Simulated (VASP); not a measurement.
These are PBE GGA, VASP's PBE PAW potentials (set 64) (plane waves; VASP 6.6.1) values and carry that method's errors.

VASP input:

INCAR:
```
SYSTEM = CaF2 slab of Si/CaF2
PREC = Normal
ENCUT = 450
EDIFF = 1E-5
NELM = 100
ALGO = Normal
LREAL = Auto
LASPH = .TRUE.
ISMEAR = 0
SIGMA = 0.05
GGA = PE
LWAVE = .TRUE.
LCHARG = .FALSE.
NELMIN = 4
LDIPOL = .TRUE.
IDIPOL = 3
DIPOL = 0.5 0.5 0.5
SYMPREC = 1E-4
IBRION = 2
ISIF = 2
NSW = 70
EDIFFG = -0.03
```

File POSCAR:
```
CaF2 slab of Si/CaF2
1
    3.8402970000     0.0000000000     0.0000000000
   -1.9201480000     3.3257950000     0.0000000000
    0.0000000000     0.0000000000    22.8808310000
F Ca
6 3
Direct
  0.3333330000   0.6666670000   0.3277850000
  0.6666670000   0.3333330000   0.4655570000
  0.0000000000   0.0000000000   0.3966710000
  0.0000000000   0.0000000000   0.6033290000
  0.3333330000   0.6666670000   0.5344430000
  0.6666670000   0.3333330000   0.6722150000
  0.6666670000   0.3333330000   0.3622280000
  0.0000000000   0.0000000000   0.5000000000
  0.3333330000   0.6666670000   0.6377720000
```

KPOINTS:
```
Automatic mesh
0
Gamma
7 7 1
0 0 0
```

POTCAR, in this order: F Ca_sv (PBE.64 set). Program: vasp_std.

What VASP printed:

### OSZICAR
```
       N       E                     dE             d eps       ncg     rms          rms(c)
DAV:   1     0.763619519219E+03    0.76362E+03   -0.35600E+04   808   0.135E+03
DAV:   2     0.153581544674E+02   -0.74826E+03   -0.73388E+03   904   0.410E+02
DAV:   3    -0.522601452242E+02   -0.67618E+02   -0.67502E+02   815   0.128E+02
DAV:   4    -0.559307906417E+02   -0.36706E+01   -0.36643E+01  1160   0.234E+01
DAV:   5    -0.561776711597E+02   -0.24688E+00   -0.24687E+00  1088   0.444E+00    0.141E+01
DAV:   6    -0.516163966631E+02    0.45613E+01   -0.22998E+01   776   0.219E+01    0.563E+00
DAV:   7    -0.515715413984E+02    0.44855E-01   -0.11276E+00  1072   0.520E+00    0.318E+00
DAV:   8    -0.515047423736E+02    0.66799E-01   -0.22103E-01   960   0.332E+00    0.730E-01
DAV:   9    -0.514840525316E+02    0.20690E-01   -0.67049E-02   864   0.140E+00    0.246E-01
DAV:  10    -0.514713996868E+02    0.12653E-01   -0.19386E-02   976   0.107E+00    0.147E-01
DAV:  11    -0.514667638482E+02    0.46358E-02   -0.10052E-02   968   0.906E-01    0.791E-02
DAV:  12    -0.514671333843E+02   -0.36954E-03   -0.21070E-03   936   0.285E-01    0.544E-02
DAV:  13    -0.514686648721E+02   -0.15315E-02   -0.23265E-03   936   0.320E-01    0.759E-02
DAV:  14    -0.514687671504E+02   -0.10228E-03   -0.72844E-04   944   0.199E-01    0.388E-02
DAV:  15    -0.514694016568E+02   -0.63451E-03   -0.34660E-04   879   0.130E-01    0.261E-02
DAV:  16    -0.514695092918E+02   -0.10764E-03   -0.68829E-05   784   0.605E-02    0.102E-02
DAV:  17    -0.514697949135E+02   -0.28562E-03   -0.48755E-05   610   0.544E-02    0.111E-02
DAV:  18    -0.514699039614E+02   -0.10905E-03   -0.23271E-05   586   0.310E-02    0.626E-03
DAV:  19    -0.514699801043E+02   -0.76143E-04   -0.93321E-06   560   0.222E-02    0.472E-03
DAV:  20    -0.514700399797E+02   -0.59875E-04   -0.65474E-06   562   0.161E-02    0.442E-03
DAV:  21    -0.514700524119E+02   -0.12432E-04   -0.25057E-06   594   0.109E-02    0.343E-03
DAV:  22    -0.514700562328E+02   -0.38209E-05   -0.63000E-07   576   0.428E-03
   1 F= -.51470056E+02 E0= -.51470056E+02  d E =-.514701E+02
       N       E                     dE             d eps       ncg     rms          rms(c)
DAV:   1    -0.514721878646E+02   -0.21355E-02   -0.22532E+00   694   0.813E+00    0.151E-01
DAV:   2    -0.514758582714E+02   -0.36704E-02   -0.38522E-02   736   0.108E+00    0.774E-02
DAV:   3    -0.514757564441E+02    0.10183E-03   -0.57286E-04  1154   0.119E-01    0.530E-02
DAV:   4    -0.514756084486E+02    0.14800E-03   -0.37814E-04   866   0.155E-01    0.165E-02
DAV:   5    -0.514756065137E+02    0.19349E-05   -0.94657E-05   856   0.509E-02
   2 F= -.51475607E+02 E0= -.51475607E+02  d E =-.555028E-02
       N       E                     dE             d eps       ncg     rms          rms(c)
DAV:   1    -0.514524258094E+02    0.23183E-01   -0.20257E+01   688   0.243E+01    0.505E-01
DAV:   2    -0.514882418806E+02   -0.35816E-01   -0.38239E-01   723   0.335E+00    0.281E-01
DAV:   3    -0.514869846933E+02    0.12572E-02   -0.61240E-03  1053   0.432E-01    0.178E-01
DAV:   4    -0.514856615061E+02    0.13232E-02   -0.35900E-03   927   0.454E-01    0.597E-02
DAV:   5    -0.514855574563E+02    0.10405E-03   -0.73869E-04   864   0.152E-01    0.316E-02
DAV:   6    -0.514854426006E+02    0.11486E-03   -0.23987E-04   823   0.956E-02    0.169E-02
DAV:   7    -0.514854752040E+02   -0.32603E-04   -0.64069E-05   816   0.457E-02    0.126E-02
DAV:   8    -0.514855703257E+02   -0.95122E-04   -0.13384E-04   728   0.122E-01    0.170E-02
DAV:   9    -0.514855897616E+02   -0.19436E-04   -0.35510E-05   760   0.368E-02    0.101E-02
DAV:  10    -0.514856170790E+02   -0.27317E-04   -0.24778E-05   629   0.289E-02    0.667E-03
DAV:  11    -0.514856634828E+02   -0.46404E-04   -0.12887E-05   554   0.331E-02    0.309E-03
DAV:  12    -0.514856685821E+02   -0.50993E-05   -0.27487E-06   592   0.952E-03
   3 F= -.51485669E+02 E0= -.51485669E+02  d E =-.156123E-01
       N       E                     dE             d eps       ncg     rms          rms(c)
DAV:   1    -0.514800255392E+02    0.56379E-02   -0.44199E+00   688   0.113E+01    0.218E-01
DAV:   2    -0.514873480292E+02   -0.73225E-02   -0.77354E-02   718   0.151E+00    0.112E-01
DAV:   3    -0.514871486373E+02    0.19939E-03   -0.11800E-03  1141   0.173E-01    0.753E-02
DAV:   4    -0.514868672493E+02    0.28139E-03   -0.75146E-04   898   0.212E-01    0.239E-02
DAV:   5    -0.514868618162E+02    0.54331E-05   -0.17353E-04   864   0.695E-02    0.174E-02
DAV:   6    -0.514868459948E+02    0.15821E-04   -0.41968E-05   722   0.348E-02    0.787E-03
DAV:   7    -0.514868497512E+02   -0.37564E-05   -0.80144E-06   592   0.183E-02
   4 F= -.51486850E+02 E0= -.51486850E+02  d E =-.167935E-01
       N       E                     dE             d eps       ncg     rms          rms(c)
DAV:   1    -0.514837448288E+02    0.31012E-02   -0.39850E+00   688   0.125E+01    0.437E-01
DAV:   2    -0.514923815265E+02   -0.86367E-02   -0.10954E-01   795   0.201E+00    0.196E-01
DAV:   3    -0.514921874552E+02    0.19407E-03   -0.18359E-03  1000   0.273E-01    0.986E-02
DAV:   4    -0.514921185429E+02    0.68912E-04   -0.51293E-04   866   0.168E-01    0.287E-02
DAV:   5    -0.514921145083E+02    0.40346E-05   -0.10119E-04   920   0.752E-02    0.145E-02
DAV:   6    -0.514921143879E+02    0.12039E-06   -0.26546E-05   679   0.447E-02
   5 F= -.51492114E+02 E0= -.51492114E+02  d E =-.526464E-02
       N       E                     dE             d eps       ncg     rms          rms(c)
DAV:   1    -0.514783617785E+02    0.13753E-01   -0.73901E+00   688   0.171E+01    0.599E-01
DAV:   2    -0.514946490380E+02   -0.16287E-01   -0.20743E-01   779   0.277E+00    0.271E-01
DAV:   3    -0.514942718616E+02    0.37718E-03   -0.36463E-03   992   0.390E-01    0.137E-01
DAV:   4    -0.514941579768E+02    0.11388E-03   -0.10487E-03   871   0.233E-01    0.434E-02
DAV:   5    -0.514941500287E+02    0.79481E-05   -0.22060E-04  1064   0.116E-01    0.211E-02
DAV:   6    -0.514941583759E+02   -0.83472E-05   -0.61706E-05   813   0.704E-02
   6 F= -.51494158E+02 E0= -.51494158E+02  d E =-.730862E-02
       N       E                     dE             d eps       ncg     rms          rms(c)
DAV:   1    -0.514888415446E+02    0.53085E-02   -0.48519E+00   688   0.134E+01    0.320E-01
DAV:   2    -0.514989694028E+02   -0.10128E-01   -0.10924E-01   694   0.200E+00    0.149E-01
DAV:   3    -0.514988584446E+02    0.11096E-03   -0.19149E-03  1144   0.248E-01    0.901E-02
DAV:   4    -0.514987016688E+02    0.15678E-03   -0.79080E-04   842   0.288E-01    0.272E-02
DAV:   5    -0.514987158209E+02   -0.14152E-04   -0.24507E-04   856   0.894E-02    0.236E-02
DAV:   6    -0.514987099768E+02    0.58441E-05   -0.53023E-05   736   0.416E-02
   7 F= -.51498710E+02 E0= -.51498710E+02  d E =-.455160E-02
       N       E                     dE             d eps       ncg     rms          rms(c)
DAV:   1    -0.514108488644E+02    0.87867E-01   -0.43603E+01   688   0.402E+01    0.102E+00
DAV:   2    -0.515105126044E+02   -0.99664E-01   -0.10850E+00   688   0.624E+00    0.532E-01
DAV:   3    -0.515079041104E+02    0.26085E-02   -0.21618E-02  1077   0.879E-01    0.307E-01
DAV:   4    -0.515057208986E+02    0.21832E-02   -0.90383E-03   866   0.924E-01    0.106E-01
DAV:   5    -0.515055903980E+02    0.13050E-03   -0.23411E-03   856   0.302E-01    0.660E-02
DAV:   6    -0.515054089028E+02    0.18150E-03   -0.55295E-04   968   0.137E-01    0.264E-02
DAV:   7    -0.515053430963E+02    0.65806E-04   -0.13524E-04  1032   0.894E-02    0.181E-02
DAV:   8    -0.515053436072E+02   -0.51085E-06   -0.26931E-04   848   0.177E-01    0.278E-02
DAV:   9    -0.515053383482E+02    0.52589E-05   -0.71118E-05   856   0.598E-02
   8 F= -.51505338E+02 E0= -.51505338E+02  d E =-.111800E-01
```

### OUTCAR
```
------------------------ aborting loop because EDIFF is reached ----------------------------------------
  FORCE on cell =-STRESS in cart. coord.  units (eV):
  Direction    XX          YY          ZZ          XY          YZ          ZX
  --------------------------------------------------------------------------------------
  Total       -2.9586977     -2.9586981     -1.8275005     -0.0000004      0.0000000      0.0000000
  in kB      -16.2210547    -16.2210570    -10.0192681     -0.0000024      0.0000000      0.0000000
  external PRESSURE =     -14.1537933 kB  Pullay stress =       0.0000000 kB
  volume of cell :      292.23
      direct lattice vectors                 reciprocal lattice vectors
     3.840297000  0.000000000  0.000000000     0.260396527  0.150339955  0.000000000
    -1.920148000  3.325795000  0.000000000     0.000000000  0.300679988  0.000000000
     0.000000000  0.000000000 22.880831000     0.000000000  0.000000000  0.043704706
 POSITION                                       TOTAL-FORCE (eV/Angst)
 -----------------------------------------------------------------------------------
     -0.00000      2.21720      7.36239        -0.000000     -0.000000      0.010755
      1.92015      1.10860     10.61670        -0.000000     -0.000000     -0.024227
      0.00000      0.00000      9.03912        -0.000000      0.000000     -0.027081
      3.84030      0.00000     13.84171         0.000000     -0.000000      0.027081
     -0.00000      2.21720     12.26413         0.000000      0.000000      0.024227
      1.92015      1.10860     15.51845         0.000000      0.000000     -0.010755
      1.92015      1.10860      8.20913         0.000000     -0.000000      0.012367
      0.00000      0.00000     11.44042        -0.000000     -0.000000     -0.000000
     -0.00000      2.21720     14.67170        -0.000000      0.000000     -0.012367
 -----------------------------------------------------------------------------------
    total drift:                                0.000000      0.000000      0.000000
  FREE ENERGIE OF THE ION-ELECTRON SYSTEM (eV)
  ---------------------------------------------------
  free  energy   TOTEN  =       -51.5053383482 eV

  energy  without entropy=      -51.5053383482  energy(sigma->0) =      -51.50533835

 reached required accuracy - stopping structural energy minimisation
```
(Selected blocks of OUTCAR.)

**CONTCAR**
```
CaF2 slab of Si/CaF2
   1.00000000000000
     3.8402970000000001    0.0000000000000000    0.0000000000000000
    -1.9201480000000000    3.3257949999999998    0.0000000000000000
     0.0000000000000000    0.0000000000000000   22.8808310000000006
  F               Ca
     6     3
Direct
     0.3333330000000032    0.6666669999999968    0.3217708946246863
     0.6666669999999968    0.3333330000000032    0.4639998594544153
     0.0000000000000000    0.0000000000000000    0.3950520548589913
     1.0000000000000000    0.0000000000000000    0.6049479451410088
     0.3333330000000032    0.6666669999999968    0.5360001405455846
     0.6666669999999968    0.3333330000000032    0.6782291053753137
     0.6666669999999968    0.3333330000000032    0.3587777287015908
     0.0000000000000000    0.0000000000000000    0.5000000000000000
     0.3333330000000032    0.6666669999999968    0.6412222712984093
```

At this cut-off the stress carries a Pulay error, which pulls relaxed volumes low.

The cell is a thin slab with vacuum, built from CaF2 (fluorite) and strained in the plane to match silicon. The cell was held fixed and only the atoms relaxed, so the energy, stress and positions are those of a strained film, not of an unstrained CaF2 slab.
